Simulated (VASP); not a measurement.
# 1T-PdTe2 monolayer and its bilayer, part 2 of 2

What are the lattice, gap and band positions of 1T-PdTe2 monolayer, and what does a second sheet change?

VASP 6.6.1, plane waves and PAW; the level of theory is named at each step.

So far. Step 12 (A rigid stacking): Energy at zero smearing: -11.30582 eV.

## 13. Relaxing the bilayer

The lowest stacking relaxes at the monolayer's lattice.

INCAR

```
SYSTEM = Te2Pd
PREC = Normal
ENCUT = 350
EDIFF = 1E-07
NELM = 120
ISMEAR = 0
SIGMA = 0.03
LREAL = .FALSE.
ALGO = Fast
GGA = MK
AGGAC = 0
LUSE_VDW = .TRUE.
PARAM1 = 0.1234
PARAM2 = 1
LASPH = .TRUE.
NBANDS = 28
LORBIT = 11
LWAVE = .FALSE.
LCHARG = .FALSE.
KPAR = 4
IBRION = 2
NSW = 70
ISIF = 2
EDIFFG = -0.004
POTIM = 0.8
MAXMIX = 40
IDIPOL = 3
LDIPOL = .TRUE.
DIPOL = 0.5 0.5 0.5
```

POSCAR

```
Te2Pd
1.0
    3.9694451875      0.0000000000      0.0000000000
   -1.9847225937      3.4376403713      0.0000000000
    0.0000000000      0.0000000000     25.7258179120
Pd Te
2 4
Direct
    0.0000000000      0.0000000000      0.3850783100
    0.3333333300      0.6666666700      0.6149216900
    0.3333333300      0.6666666700      0.3304073800
    0.6666666700      0.3333333300      0.4397492400
    0.0000000000      1.0000000000      0.5602507600
    0.6666666700      0.3333333300      0.6695926200
```

KPOINTS

```
Automatic mesh
0
Gamma
9 9 1
0 0 0
```

The projector-augmented-wave data sets are Pd and Te (PBE family, release 64).

Launch:

```console
mpirun -np 4 vasp_std
```

Wall time 15 min (4 MPI ranks of Intel Xeon 6975P-C (Granite Rapids), shared host); peak memory 1.9 GiB.

The run keeps the 6 symmetry operations of its start, so it cannot find a distortion of lower symmetry.

Relaxation path (22 of 23):

| step | energy less that of the first step (eV) | largest force (eV/Å) |
| --- | --- | --- |
| 1 | 0.0000 | 0.2441 |
| 2 | -0.0101 | 0.1724 |
| 3 | -0.0153 | 0.2040 |
| 4 | -0.0236 | 0.1809 |
| 5 | -0.0342 | 0.3953 |
| 6 | -0.0384 | 0.3793 |
| 7 | -0.0498 | 0.3306 |
| 8 | -0.0670 | 0.2264 |
| 9 | -0.0707 | 0.2492 |
| 10 | -0.0749 | 0.2084 |
| 11 | -0.0798 | 0.1186 |
| 13 | -0.0828 | 0.0231 |
| 14 | -0.0828 | 0.0213 |
| 15 | -0.0829 | 0.0157 |
| 16 | -0.0831 | 0.0216 |
| 17 | -0.0832 | 0.0430 |
| 18 | -0.0832 | 0.0406 |
| 19 | -0.0833 | 0.0333 |
| 20 | -0.0834 | 0.0216 |
| 21 | -0.0834 | 0.0205 |
| 22 | -0.0834 | 0.0152 |
| 23 | -0.0835 | 0.0029 |

The atoms that moved most (Å):

| atom | dx | dy | dz | length |
| --- | --- | --- | --- | --- |
| Te4 | 0.000 | 0.000 | 0.226 | 0.226 |
| Te5 | 0.000 | 0.000 | -0.220 | 0.220 |
| Pd1 | 0.000 | 0.000 | 0.211 | 0.211 |
| Pd2 | 0.000 | 0.000 | -0.211 | 0.211 |
| Te6 | 0.000 | 0.000 | -0.193 | 0.193 |
| Te3 | 0.000 | 0.000 | 0.187 | 0.187 |

Final coordinates:

```
Pd Te
1.0
     3.96945    0.00000    0.00000
    -1.98472    3.43764    0.00000
     0.00000    0.00000   25.72582
Pd Te
2 4
Direct
  0.00000 0.00000 0.39329
  0.33333 0.66667 0.60673
  0.33333 0.66667 0.33769
  0.66667 0.33333 0.44852
  0.00000 0.00000 0.55168
  0.66667 0.33333 0.66208
```

Numbers from this step:

| Quantity | Value |
| --- | --- |
| electronic cycles | 324 |
| free energy (TOTEN) | -11.39 eV |
| energy at zero smearing | -11.39 eV |
| Fermi energy | 0.629 eV |
| dipole moment | 0, 0, -4.78e-4 e·Å |

The run ended after 23 ionic steps, 0.083 eV below its first step, once the forces on the free atoms met EDIFFG = -0.004.

## 14. Levels and bands of the bilayer

The same static run as for one sheet shows what the neighbour does to the levels.

Changes to INCAR since step 13:

```diff
@@ -3,3 +3,3 @@
 ENCUT = 350
-EDIFF = 1E-07
+EDIFF = 1E-06
 NELM = 120
@@ -20,8 +20,2 @@
 KPAR = 4
-IBRION = 2
-NSW = 70
-ISIF = 2
-EDIFFG = -0.004
-POTIM = 0.8
-MAXMIX = 40
 IDIPOL = 3
@@ -29 +23,4 @@
 DIPOL = 0.5 0.5 0.5
+LVHAR = .TRUE.
+LVACPOTAV = .TRUE.
+NEDOS = 1500
```

POSCAR

```
Te2Pd
1.0
    3.9694451875      0.0000000000      0.0000000000
   -1.9847225937      3.4376403713      0.0000000000
    0.0000000000      0.0000000000     25.7258179120
Pd Te
2 4
Direct
    0.0000000000      0.0000000000      0.3932883766
    0.3333333300      0.6666666700      0.6067322847
    0.3333333300      0.6666666700      0.3376937063
    0.6666666700      0.3333333300      0.4485239759
    0.0000000000      0.0000000000      0.5516825384
    0.6666666700      0.3333333300      0.6620791181
```

KPOINTS is that of step 13.

KPOINTS_OPT

```
Line mode
14
Line-mode
Reciprocal
  0.00000000   0.00000000   0.00000000 GAMMA
  0.50000000   0.00000000   0.00000000 M

  0.50000000   0.00000000   0.00000000 M
  0.33333333   0.33333333   0.00000000 K

  0.33333333   0.33333333   0.00000000 K
  0.00000000   0.00000000   0.00000000 GAMMA
```

Launch:

```console
mpirun -np 4 vasp_std
```

Elapsed: 60 s, on 4 MPI ranks; peak memory 1.8 GiB.

This step gave:

```
electronic cycles                          : 21
Fermi energy                               : 0.6286 eV
dipole moment                              : 0, 0, -5.10e-4 e·Å
vacuum levels                              : 5.361, 5.368 eV
work functions of the upper and lower face : 4.732, 4.739 eV
```

The electronic bands at the labelled points (eV, zero at the Fermi level; # counts the bands kept):

| point | #15 | #16 | #17 | #18 | #19 | #20 | #21 | #22 |
| --- | --- | --- | --- | --- | --- | --- | --- | --- |
| Γ | -0.32 | 0.08 | 0.08 | 0.49 | 1.43 | 1.43 | 1.77 | 1.77 |
| 0.46 of the way | -1.07 | -0.84 | -0.59 | -0.55 | 0.05 | 1.05 | 1.26 | 1.66 |
| M | -2.33 | -2.04 | -1.84 | -1.58 | 0.84 | 0.91 | 1.17 | 1.73 |
| 0.54 of the way | -2.09 | -2.04 | -1.74 | -1.61 | 0.17 | 0.51 | 0.90 | 1.34 |
| K | -2.37 | -1.97 | -1.82 | -1.76 | -0.04 | 0.40 | 0.47 | 1.24 |
| 0.54 of the way | -1.49 | -1.27 | -0.62 | -0.45 | 0.29 | 0.60 | 0.86 | 1.60 |
| Γ | -0.32 | 0.08 | 0.08 | 0.49 | 1.43 | 1.43 | 1.77 | 1.77 |

Of the projections kept (Pd, Te), the largest for each band there; the rest of the weight can lie on other orbitals:

| point | #15 | #16 | #17 | #18 | #19 | #20 | #21 | #22 |
| --- | --- | --- | --- | --- | --- | --- | --- | --- |
| Γ | Te 0.89 | Te 0.89 | Te 0.89 | Te 0.92 | Te 0.63 | Te 0.63 | Te 0.63 | Te 0.63 |
| M | Te 0.79 | Te 0.79 | Te 0.79 | Te 0.79 | Te 0.52 | Te 0.60 | Te 0.59 | Te 0.65 |
| K | Pd 0.81 | Pd 0.67 | Pd 0.65 | Pd 0.58 | Pd 0.51 | Te 0.57 | Te 0.58 | Te 0.66 |
| Γ | Te 0.89 | Te 0.89 | Te 0.89 | Te 0.92 | Te 0.63 | Te 0.63 | Te 0.63 | Te 0.63 |

Zero at the Fermi level. Table of planar average of the electrostatic potential by height:

height (Å), planar average of the electrostatic potential (eV) and a bar from the least value:
```
      0.0        4.7 ##############################
      0.5        4.7 ##############################
      1.0        4.7 ##############################
      1.5        4.7 ##############################
      2.0        4.7 ##############################
      2.5        4.7 ##############################
      3.0        4.7 ##############################
      3.5        4.7 ##############################
      4.0        4.7 ##############################
      4.5        4.7 ##############################
      5.0        4.7 ##############################
      5.5        4.7 ##############################
      6.0        4.7 ##############################
      6.5        4.6 ##############################
      7.0        4.2 #############################
      7.5        2.7 ###########################
      8.0       -3.9 ################
      8.5      -12.9 ##
      9.0      -12.3 ###
      9.5       -7.7 ##########
     10.0       -9.4 ########
     10.5       -8.3 #########
     11.0       -9.9 #######
     11.5      -14.2 
     12.0       -9.0 ########
     12.5        0.3 #######################
     13.0        1.7 #########################
     13.5       -4.1 ################
     14.0      -13.0 ##
     14.5      -12.5 ###
     15.0       -8.0 ##########
     15.5       -9.5 #######
     16.0       -8.2 #########
     16.5       -9.8 #######
     17.0      -14.0 
     17.5       -8.6 #########
     18.0        1.1 ########################
     18.5        3.7 ############################
     19.0        4.5 ##############################
     19.5        4.7 ##############################
     20.0        4.7 ##############################
     20.5        4.7 ##############################
     21.0        4.7 ##############################
     21.5        4.7 ##############################
     22.0        4.7 ##############################
     22.5        4.7 ##############################
     23.0        4.7 ##############################
     23.5        4.7 ##############################
     24.0        4.7 ##############################
     24.5        4.7 ##############################
     25.0        4.7 ##############################
     25.5        4.7 ##############################
```

Density of states in the PAW spheres, an atom over height of the layer and energy from the Fermi level.

Values in states/eV, 22 rows by 6 columns, each cell a mean:
```
0.60 0.76 0.43 0.40 0.59 0.48
0.30 0.36 0.22 0.19 0.29 0.27
0.27 0.21 0.26 0.30 0.18 0.32
0.31 0.27 0.25 0.24 0.27 0.29
0.48 0.56 0.40 0.43 0.56 0.48
0.54 0.80 0.52 0.50 0.82 0.52
0.48 1.08 0.44 0.44 1.10 0.49
0.30 1.19 0.30 0.26 0.99 0.28
0.30 2.27 0.29 0.30 2.20 0.33
0.14 2.87 0.16 0.17 2.91 0.16
0.16 3.06 0.17 0.15 2.93 0.15
0.48 3.22 0.35 0.32 3.50 0.43
0.43 2.03 0.36 0.38 2.05 0.47
0.55 3.38 0.53 0.55 3.14 0.49
0.31 1.46 0.34 0.34 1.65 0.32
0.18 0.98 0.56 0.56 1.10 0.23
0.08 0.25 0.14 0.14 0.25 0.07
0.00 0.00 0.00 0.00 0.00 0.00
0.00 0.00 0.00 0.00 0.00 0.00
0.00 0.00 0.00 0.00 0.00 0.00
0.00 0.00 0.00 0.00 0.00 0.00
0.00 0.00 0.00 0.00 0.00 0.00
```
Columns: height of the layer (Å) from 8.7 to 17 (not evenly spaced); rows upwards: energy from the Fermi level (eV) from -7.9 to 0.5.

The map of layer states is cut here 0.5 eV above the Fermi level, so it leaves out the states above that.

The vacuum level lies 4.73 eV above the Fermi level at the upper face; both faces agree, as the slab has next to no dipole.

The program found no field-free point at its default tolerance, but its printed level agrees with the flat part of the planar average.

On this mesh the fine structure of the density of states is sampling noise, and high empty states may be cut by the number of bands.

## 15. Derived quantities

This step: monolayer and bilayer, optB86b-vdW; plane waves and PAW (VASP 6.6.1).

No new run; the numbers come from the runs before.

Numbers from this step:

```
polarisability per area of the slab or monolayer : 0.4494 Å
gap with spin orbit                              : 0 eV
binding energy                                   : -38.56 meV/Å²
interlayer gap                                   : 2.654 Å
bilayer gap                                      : 0 eV
bilayer level below vacuum                       : 4.732 eV
lattice a                                        : 3.969 Å
lattice b                                        : 3.969 Å
thickness                                        : 2.813 Å
monolayer gap                                    : 0.1339 eV
ionisation potential at the upper face           : 4.662 eV
```

VASP counts both for electrons: a positive EFIELD is a field along -c, and a positive dipole, in electrons times A, points along -c. Field, by row:

| EFIELD (eV/Å) | dipole along z of the monolayer (e Å) | energy change of the monolayer (eV) |
| --- | --- | --- |
| -0.1 | -0.04259 | -0.002134 |
| 0 | 0 | 0 |
| 0.1 | 0.04259 | -0.002134 |

Rigid sheets, 3.1 Å apart. Stackings, by row:

| stacking | energy above the lowest (meV/Å²) |
| --- | --- |
| turned by 180 degrees, shift 0.33 0.67 | 0 |
| same orientation, shift 0.00 0.00 | 1.847 |
| same orientation, shift 0.67 0.33 | 3.423 |
| same orientation, shift 0.33 0.67 | 5.819 |
| turned by 180 degrees, shift 0.00 0.00 | 14.01 |

The polarisability is the slope of the dipole against the field, as a volume for each unit of area.

## 16. Summary of results

```
lattice a                                        : 3.97 Å
monolayer gap                                    : 0.134 eV
gap with spin orbit                              : 0 eV
binding energy                                   : -38.6 meV/Å²
interlayer gap                                   : 2.65 Å
bilayer gap                                      : 0 eV
polarisability per area of the slab or monolayer : 0.449 Å
```

In words: The monolayer relaxes to a = 3.969 Å and has a gap of 0.13 eV (0.00 eV with spin-orbit coupling). The ionisation potential is 4.66 eV at both faces. Of 5 rigid stackings the lowest has the upper sheet turned by 180 degrees and shifted by (0.33, 0.67) in cell vectors, and the highest lies 14.0 meV/Å² above it. Relaxed, the sheets lie 2.65 Å apart and bind by 38.6 meV/Å². The next stacking lies close, and only the lowest was relaxed, so the order could change. The second sheet narrows the gap, to 0.00 eV. All runs are without spin polarisation. The bilayer keeps the monolayer's lattice, and only high-symmetry stackings were tried. Semilocal gaps are too small. Levels against the vacuum, binding and the bilayer's gap are without spin-orbit coupling.

[Lines on the potential files, build, host, timing and source positions are cut from VASP's logs without a mark.]

[Logs are printed without paths, hosts, clocks, repeated set-up lines and the standing remarks that a program may print on its own settings, such as how far it seeks lower states.]

[Hosts, paths, dates, database ids (printed as entryN), source tags and the programs' standing remarks are cut or masked in the printed files.]

[Runs that stopped without an error message from VASP are left out.]

[In band tables of VASP the shares of atoms and orbitals are scaled to a sum of 1 inside the atoms' spheres.]
